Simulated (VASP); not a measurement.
Set up this calculation in VASP 6.6.1, as the native input.

- Task: single point
- Functional: revPBE
- Potentials or basis: VASP PAW PBE potentials, release 64 (H, Se, Ba_sv, Si, Zn)
- Cutoff: 520 eV
- k mesh: 5 × 5 × 2, shifted
- Occupations: gaussian, width 0.0889 eV
- Spin: no spin polarisation
- Dipole correction: no
- Further INCAR settings: ALGO = Fast; EDIFF = 1e-06; NBANDS = 40

The structure of Ba2Zn2Si2H2Se (an interface model) lies in POSCAR:

```
Ba2Zn2Si2H2Se
1.0
   -4.3182050000      0.0132550000      0.0068120000
   -2.1705810000      3.7752280000     -0.0669500000
    0.0213100000      0.2541600000    -13.4819200000
H Se Ba Si Zn
2 1 2 2 2
Direct
    0.4925050000      0.6467790000      0.8132220000
    0.1086630000      0.2850620000      0.9345350000
    0.7638810000      0.0509230000      0.8823870000
    0.8702250000      0.1294890000      0.4636670000
    0.8357660000      0.1300970000      0.0839530000
    0.4989590000      0.7768400000      0.2769920000
    0.2023830000      0.4069340000      0.6594360000
    0.4316020000      0.7989320000      0.6518840000
    0.2000190000      0.4452170000      0.2869340000
```

The cell was built by a generator and needn't be a form met in nature.

One way to write it, as run:

INCAR

```
PREC = Accurate
ENCUT = 520
EDIFF = 1E-6
ISMEAR = 0
SIGMA = 0.0889
LREAL = False
LASPH = True
NELM = 100
ALGO = Fast
ISIF = 2
LWAVE = False
LCHARG = False
GGA = RE
NBANDS = 40
```

KPOINTS

```
Automatic mesh
0
Gamma
  5 5 2
  0.5 0 0
```

Potentials or basis: VASP PAW PBE potentials, release 64 (H, Se, Ba_sv, Si, Zn).

The run is started by

```bash
$ cat potpaw_PBE.64/H/POTCAR potpaw_PBE.64/Se/POTCAR potpaw_PBE.64/Ba_sv/POTCAR potpaw_PBE.64/Si/POTCAR potpaw_PBE.64/Zn/POTCAR > POTCAR
$ mpirun -np 1 vasp_std > vasp.out
```

Results of the run:

| Item | Value |
| --- | --- |
| Pressure | 0.5 GPa |
| Largest force | 1.891 eV/Å |
| Band gap on the k mesh | none (metal or under the smearing width) |

Caveat: the PAW data sets were made with another functional, which shifts forces and pressure a little.

It took 3.1 min on 1 thread of Intel(R) Xeon(R) Platinum 8488C (Sapphire Rapids), with other jobs on the host, peak memory 0.46 GiB.
